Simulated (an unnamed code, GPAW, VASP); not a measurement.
Code comparison for KZnF3 (P1, 5 atoms in the cell)

Self-consistent single point, at a second geometry (atoms moved at random). First geometry:

```
CELL_PARAMETERS angstrom
      3.99370     0.00000     0.00000
      0.00000     3.99370     0.00000
      0.00000     0.00000     3.99370
ATOMIC_POSITIONS crystal
  K  0.00000 0.00000 0.00000
  Zn 0.50000 0.50000 0.50000
  F  0.50000 0.00000 0.50000
  F  0.00000 0.50000 0.50000
  F  0.50000 0.50000 0.00000
```

Second geometry:
```
KZnF3
1.0
    3.99370     0.00000     0.00000
    0.00000     3.99370     0.00000
    0.00000     0.00000     3.99370
K Zn F
1 1 3
Direct
  0.99551   0.00157   0.99956
  0.49425   0.49993   0.50300
  0.51378   0.00619   0.48951
  0.01237   0.49453   0.49880
  0.48408   0.49778   0.00913
```

Shared settings, as the unnamed code writes them: kpoints.mp_grid.grid = 4 4 4; scf.occupations.method = fermi_dirac; scf.occupations.width = 0.0007 Ry. Potentials and cutoffs stand in the table.

```
code                                           model  ΔF from the first geometry (meV/atom)  pressure (GPa)  largest force (eV/Å)  gap on the mesh (eV)   cutoff
------  --------------------------------------------  -------------------------------------  --------------  --------------------  --------------------  -------
GPAW    PBE, GPAW PAW datasets PBE (gpaw-data 1.0.1)                                   11.1               –                 0.976                 3.898   900 eV
VASP         PBE, VASP's PBE PAW potentials (set 64)                                   11.6               –                 1.016                 3.880   400 eV
unnamed                       PBE, default PAW files                                   10.8            8.50                 0.941                 3.949  default
```

Size of the force on each atom (eV/Å): Sizes of forces hide their directions.

```tsv
code	K1	Zn2	F3	F4	F5
GPAW	0.034	0.804	0.440	0.976	0.545
VASP	0.036	0.835	0.460	1.016	0.570
unnamed code	0.034	0.762	0.430	0.941	0.536
```

A dash marks a value that a program does not give, or that is left out as unsure.

Gaps are read on the mesh.

The spread over the programs that give each value: ΔF from the first geometry within 0.8 meV/atom; largest force within 0.075 eV/Å; gap on the mesh within 0.069 eV.

The unnamed code's pressure is given at a fixed set of plane waves, as the other plane-wave codes print theirs; with its correction for the finite basis it is 9.15 GPa (the shift of 0.65 GPa shows how far the cutoff is from converged). The pressure of GPAW is left out: its cutoff lies under the one at which its stress was checked.

The pressure of VASP is left out: at a cutoff of 400 eV its stress can carry a large Pulay error, and no cutoff test was made.

The starting cell has typed, rounded lattice constants, without a prior relaxation at this level. Its lattice was rescaled by a random factor within 2.5 % of one. For this run, on top of that: atoms moved at random.

Left out of this page: Quantum ESPRESSO, ABINIT, FLEUR and SIESTA (not drawn, or without a comparable value); CP2K (unsound by tests on forces, stress, charge or solver warnings).

Keys are those of the unnamed code.
